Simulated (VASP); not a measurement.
# Li (P4/mmm) in VASP: notebook, part 2 of 2

VASP 6.6.1. The steps go on from the part before.

## (4) Relaxation of cell and atoms, PBEsol, target pressure 20 GPa, at which the enthalpy is minimised

This run uses another cell than the first one, of 26.58 Å³/atom, 2.455 times its volume.

The input, INCAR:

```
ALGO = Fast ; EDIFF = 1E-7
EDIFFG = -0.01 ; ENCUT = 600
GGA = PS ; IBRION = 2
ISIF = 3 ; ISMEAR = -1
LASPH = True ; LCHARG = False
LREAL = False ; LWAVE = False
NELM = 60 ; NSW = 60
PREC = Accurate ; PSTRESS = 200.0
SIGMA = 0.05
```

The input, KPOINTS:

```
k-points
0
Gamma
  5 5 9
```

The input, POSCAR:

```
Li
1.0
    5.3344400000      0.0000000000      0.0000000000
    0.0000000000      5.3344400000      0.0000000000
    0.0000000000      0.0000000000      2.8026500000
Li
3
Direct
    0.5000000000      0.0000000000      0.5000000000
    0.0000000000      0.5000000000      0.5000000000
    0.5000000000      0.5000000000      0.5000000000
```

Potentials or basis: VASP PAW PBE potentials, release 64 (Li_sv).

Command:

```console
$ cat potpaw_PBE.64/Li_sv/POTCAR > POTCAR
$ mpirun -np 1 vasp_std > vasp.out
```

OUTCAR:

```text
EDIFF = 1E-7
   EDIFFG = -0.01
   ENCUT = 600
   GGA = PS
   IBRION = 2
   ISIF = 3
   ISMEAR = -1
   LASPH = True
   LREAL = False
   NELM = 60
   NSW = 60
   PREC = Accurate
   PSTRESS = 200.0

 ion  position               nearest neighbor table
   1  0.500  0.000  0.500-
   2  0.000  0.500  0.500-
   3  0.500  0.500  0.500-

  LATTYP: Found a simple tetragonal cell.
 ALAT       =     5.3344400000
 C/A-ratio  =     0.5253878570

  Lattice vectors:

 A1 = (   5.3344400000,   0.0000000000,   0.0000000000)
 A2 = (   0.0000000000,   5.3344400000,   0.0000000000)
 A3 = (   0.0000000000,   0.0000000000,   2.8026500000)

Analysis of symmetry for initial positions (statically):
=====================================================================
 Subroutine PRICEL returns:
 Original cell was already a primitive cell.

 Routine SETGRP: Setting up the symmetry group for a
 simple tetragonal supercell.

 Subroutine GETGRP returns: Found 16 space group operations
 (whereof 16 operations were pure point group operations)
 out of a pool of 16 trial point group operations.

The static configuration has the point symmetry D_4h.

Analysis of symmetry for dynamics (positions and initial velocities):
=====================================================================
 Subroutine PRICEL returns:
 Original cell was already a primitive cell.

 Routine SETGRP: Setting up the symmetry group for a
 simple tetragonal supercell.

 Subroutine GETGRP returns: Found 16 space group operations
 (whereof 16 operations were pure point group operations)
 out of a pool of 16 trial point group operations.

The dynamic configuration has the point symmetry D_4h.

 Subroutine INISYM returns: Found 16 space group operations
 (whereof 16 operations are pure point group operations),
 and found     1 'primitive' translations

----------------------------------------------------------------------------------------

                                     Primitive cell
[... 94 lines left out ...]
   LREAL  =      F    real-space projection
   EDIFFG = -.1E-01   stopping-criterion for IOM
   NSW    =     60    number of steps for IOM
   IBRION =      2    ionic relax: 0-MD 1-quasi-New 2-CG
   NFREE  =      1    steps in history (QN), initial steepest desc. (CG)
   ISIF   =      3    stress and relaxation
   ISYM   =      2    0-nonsym 1-usesym 2-fastsym
   POTIM  = 0.5000    time-step for ionic-motion
   TEBEG  =    0.0;   TEEND  =   0.0 temperature during run
   PSTRESS=  200.0 pullay stress
   NELECT =       9.0000    total number of electrons
   NUPDOWN=      -1.0000    fix difference up-down
   EMIN   =  10.00;   EMAX   =-10.00  energy-range for DOS
   EFERMI =   0.00;   METHOD = LEGACY
   ISMEAR =    -1;   SIGMA  =   0.05  broadening in eV -4-tet -1-fermi 0-gaus
   EFERMI_NEDOS =   21; number of points for ismear=-14 and -15
   IALGO  =     68    algorithm
   IMIX   =      4    mixing-type and parameters
     AMIX     =   0.40;   BMIX     =  1.00
     AMIX_MAG =   1.60;   BMIX_MAG =  1.00
  volume/ion in A,a.u.               =      26.58       179.40
  Fermi-wavevector in a.u.,A,eV,Ry     =   0.791116  1.494992  8.515403  0.625864
  Thomas-Fermi vector in A             =   1.896592
   LORBIT       =      0    0 simple, 1 ext, 2 COOP (PROOUT), +10 PAW based schemes
   GGA     = PS    functional components
   LHFCALC =     F    Hartree Fock is set to
   AEXX    =    0.0000 exact exchange contribution
   IVDW    =     0    specifies the selected vdW correction
   LEPSILON=     F    determine dielectric tensor
   LRPA    =     F    only Hartree local field effects (RPA)
 conjugate gradient relaxation of ions
 non-spin polarized calculation
 RMM-DIIS sequential band-by-band and
  energy-cutoff  :      600.00
  volume of cell :       79.75
 maximum number of plane-waves:      2688
 NGX is ok and might be reduce to    48
   NGX = 21   NGY = 21   NGZ = 11

--------------------------------------- Ionic step        1  -------------------------------------------

 number of electron       8.9999991 magnetization

 Free energy of the ion-electron system (eV)
  ---------------------------------------------------
  ext. energy  EPLUGINS =         0.00000000
  ---------------------------------------------------
  free energy    TOTEN  =        -4.96976502 eV

  energy without entropy =       -4.96025114  energy(sigma->0) =       -4.96500808

 E-fermi :  -0.1796     XC(G=0):  -6.2906

 val. band max:       -0.2102013257   @ k =   0.4000   0.2000   0.0000
 cond. band min:      -0.1409789431   @ k =   0.4000   0.0000   0.4444
 fundamental gap:      0.0692223826
 Fermi energy:        -0.1795565232
[... 649 lines left out ...]
  energy  without entropy=       -3.7438471292  energy(sigma->0) =       -3.74864077

  enthalpy is  TOTEN    =         1.2979955806 eV   P V=        5.0514299920

[... ionic steps 4 to 7 ...]

--------------------------------------- Ionic step        8  -------------------------------------------

 number of electron       8.9999996 magnetization

------------------------ aborting loop because EDIFF is reached ----------------------------------------
[... 73 lines left out ...]
--------------------------------------- Ionic step       10  -------------------------------------------

 number of electron       8.9999995 magnetization

 Free energy of the ion-electron system (eV)
  ---------------------------------------------------
  ext. energy  EPLUGINS =         0.00000000
  ---------------------------------------------------
  free energy    TOTEN  =        -3.46525366 eV

  energy without entropy =       -3.45931306  energy(sigma->0) =       -3.46228336

 E-fermi :   2.1858     XC(G=0):  -8.2399

 val. band max:        2.0895295368   @ k =   0.0000   0.0000   0.0000
 cond. band min:       2.2878816243   @ k =   0.2000   0.2000   0.1111
 fundamental gap:      0.1983520876
 Fermi energy:         2.1858331131
[... 298 lines left out ...]
  energy  without entropy=       -3.4593130622  energy(sigma->0) =       -3.46228336

  enthalpy is  TOTEN    =         1.2191189178 eV   P V=        4.6843725730

 reached required accuracy - stopping structural energy minimisation
```

CONTCAR:

```text
Li
   1.00000000000000
     4.0502431228700662    0.0000000000000000    0.0000000000000000
     0.0000000000000000    4.0502431228700662   -0.0000000000000000
     0.0000000000000000   -0.0000000000000000    2.2875459667989748
  Li
     3
Direct
     0.5000000000000000    0.0000000000000000    0.5000000000000000
     0.0000000000000000    0.5000000000000000    0.5000000000000000
     0.5000000000000000    0.5000000000000000    0.5000000000000000

  0.00000000E+00  0.00000000E+00  0.00000000E+00
  0.00000000E+00  0.00000000E+00  0.00000000E+00
  0.00000000E+00  0.00000000E+00  0.00000000E+00
```

Wall time 6.5 min (1 thread of AMD EPYC 7R43 (Zen 3), shared host); peak memory 0.18 GiB.

Results:

| Property | Result |
| --- | --- |
| Free energy | -3.4653 eV |
| Relaxed volume | 12.51 Å³/atom |
| Relaxed cell | a = 4.050 Å, b = 4.050 Å, c = 2.288 Å, α = 90.00°, β = 90.00°, γ = 90.00° |
| Space group after relaxing (to 0.05 Å) | P4/mmm (No. 123) |
| Energy change on relaxing (the enthalpy is what falls) | +501.5 meV/atom |
| Ionic steps | 10 |
| Pressure after relaxing | 19.9 GPa |
| Band gap on the k mesh | none (metal or under the smearing width) |

Step by step:
```csv
step,energy change (eV),largest force (eV/Å),pressure (GPa),volume (Å³)
1,0.0000,0.0000,-0.12,79.75
2,0.6761,0.0000,10.04,47.09
3,1.2163,0.0000,16.59,40.47
4,1.5085,0.0000,20.17,37.92
5,1.4293,0.0000,19.21,38.56
6,1.4196,0.0000,19.16,38.40
7,1.4600,0.0000,19.11,37.94
8,1.4298,0.0000,19.06,38.14
9,1.4341,0.0000,19.05,38.10
10,1.5045,0.0000,19.92,37.53
```

Final structure:
```yaml
crystal:
  lattice:
    - [4.05024, 0.00000, 0.00000]
    - [0.00000, 4.05024, 0.00000]
    - [0.00000, 0.00000, 2.28755]
  atoms:
    - { symbol: Li, position: [0.50000, 0.00000, 0.50000] }
    - { symbol: Li, position: [0.00000, 0.50000, 0.50000] }
    - { symbol: Li, position: [0.50000, 0.50000, 0.50000] }
```

Levels at points of the mesh, in eV from the Fermi level:
```csv
k point,band 1,band 2,band 3,band 4,band 5,band 6,band 7,band 8
"(0.00, 0.00, 0.00)",-46.08,-45.89,-45.58,-3.80,-0.10,-0.10,5.66,6.95
```

Caveat: the cutoff is under 1.25 times the usual one of these potentials, so pressure, stress and relaxed cells hold a basis-set (Pulay) error; the cell is relaxed towards a set pressure, so the enthalpy falls and the energy may rise; the volume moved by over 15 % at a fixed basis, so the end points are rough; the PAW data sets were made with another functional, which shifts forces and pressure a little.

## (5) Relaxation of cell and atoms, PBEsol, target pressure 30 GPa, at which the enthalpy is minimised

This run uses another cell than the first one, of 26.58 Å³/atom, 2.455 times its volume.

The input, INCAR:

```
SYSTEM = Li
PREC     = Accurate       ! precision mode
ENCUT    = 600            ! plane-wave cutoff, eV
EDIFF    = 1E-6           ! SCF threshold, eV
ISMEAR   = -1             ! smearing method
SIGMA    = 0.05           ! smearing width, eV
LREAL    = .FALSE.        ! projectors in reciprocal space
LASPH    = .TRUE.         ! aspherical terms in the spheres
NELM     = 100            ! most SCF steps
ALGO     = Fast           ! electronic algorithm
ISIF     = 3              ! what is computed and relaxed
LWAVE    = .FALSE.        ! write WAVECAR
LCHARG   = .FALSE.        ! write CHGCAR
GGA      = PS             ! functional
IBRION   = 2              ! ionic algorithm
NSW      = 60             ! ionic steps
EDIFFG   = -0.01          ! ionic threshold
PSTRESS  = 300.0
```

The input, KPOINTS:

```
Automatic mesh
0
G
  5 5 9
  0 0 0
```

POSCAR is that of step 4.

Command:

```console
$ cat potpaw_PBE.64/Li_sv/POTCAR > POTCAR
$ mpirun -np 1 vasp_std > vasp.out
```

It took 3.9 min on 1 thread of AMD EPYC 7R43 (Zen 3), shared host; peak memory 0.19 GiB.

Results (log left out):

* Free energy: -2.6805 eV
* Relaxed volume: 10.80 Å³/atom
* Relaxed cell: a = 3.842 Å, b = 3.842 Å, c = 2.196 Å, α = 90.00°, β = 90.00°, γ = 90.00°
* Space group after relaxing (to 0.05 Å): P4/mmm (No. 123)
* Energy change on relaxing (the enthalpy is what falls): +763.1 meV/atom
* Ionic steps: 9
* Pressure after relaxing: 30.0 GPa
* Band gap on the k mesh: none (metal or under the smearing width)

The path:
```
step  energy change (eV)  largest force (eV/Å)  pressure (GPa)  volume (Å³)
   1              0.0000                0.0000           -0.12        79.75
   2              1.9429                0.0000           25.70        34.86
   3              2.2009                0.0000           29.00        33.34
   4              2.3258                0.0000           30.63        32.67
   5              2.3018                0.0000           30.29        32.52
   6              2.4460                0.0000           30.64        31.87
   7              2.3136                0.0000           30.34        32.28
   8              2.3157                0.0000           30.35        32.27
   9              2.2893                0.0000           30.00        32.41
```

Final structure:
```
Li
1.0
     3.84204    0.00000    0.00000
     0.00000    3.84204    0.00000
     0.00000    0.00000    2.19563
Li
3
Direct
  0.50000 0.00000 0.50000
  0.00000 0.50000 0.50000
  0.50000 0.50000 0.50000
```

Levels at points of the mesh, in eV from the Fermi level:
| k point | band 2 | band 3 | band 4 | band 5 | band 6 | band 7 |
| --- | --- | --- | --- | --- | --- | --- |
| (0.00, 0.00, 0.00) | -45.98 | -45.64 | -3.97 | -0.26 | -0.26 | 6.28 |

Caveat: the cutoff is under 1.25 times the usual one of these potentials, so pressure, stress and relaxed cells hold a basis-set (Pulay) error; the cell is relaxed towards a set pressure, so the enthalpy falls and the energy may rise; the volume moved by over 15 % at a fixed basis, so the end points are rough; the PAW data sets were made with another functional, which shifts forces and pressure a little.

## (6) The runs side by side

```csv
task,cell,cutoff (eV),target pressure,gap on the mesh (eV),pressure (GPa)
single point,"P4/mmm, 10.83 Å³/atom",520,-,none,-
single point,"P4/mmm, 12.52 Å³/atom",520,-,none,-
relaxation of cell and atoms,relaxed to 20 GPa,600,20 GPa,none,19.9
relaxation of cell and atoms,relaxed to 30 GPa,600,30 GPa,none,30.0
```

Alike in all rows: level PBEsol; potentials or basis VASP PAW PBE potentials, release 64 (Li_sv); no spin polarisation; k mesh 5 × 5 × 9; smearing fermi-dirac 0.05 eV.

Caveats: the cutoff is under 1.25 times the usual one of these potentials, so pressure, stress and relaxed cells hold a basis-set (Pulay) error; the PAW data sets were made with another functional, which shifts forces and pressure a little; the cell is relaxed towards a set pressure, so the enthalpy falls and the energy may rise (some runs); the volume moved by over 15 % at a fixed basis, so the end points are rough (some runs); the pressure on the cell as given is tens of GPa (some runs).

Absolute energies hang on the potentials; compare differences alone.
